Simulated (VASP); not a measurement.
Input:

```yaml
crystal:
  lattice:
    - [0.00000, 2.22833, 2.22833]
    - [2.22833, 0.00000, 2.22833]
    - [2.22833, 2.22833, 0.00000]
  atoms:
    - { symbol: Zr, position: [0.00000, 0.00000, 0.00000] }
    - { symbol: N, position: [0.50000, 0.50000, 0.50000] }
```

The numbers are results of AM05 GGA, VASP's PBE PAW potentials (set 64) (plane waves; VASP), not measurements. Numerical set-up: 520 eV cut-off, 14×14×14 Γ-centred mesh, first-order Methfessel-Paxton smearing of 0.10 eV, potentials Zr_sv N.

Task: The job: ZrN (rock salt), 2 atoms, AM05, static run, 520 eV, 14×14×14 Γ-centred mesh. Roughly how much core time does it take on a busy server core?

Result: About 20 core-seconds (one run on a shared machine, a rough figure). It had 104 irreducible k-points, 12 bands, up to 610 plane waves and 13 electronic steps.

The compound is ZrN in the rock salt structure. This cell is one point of a volume scan, at 0.94 of the reference volume.
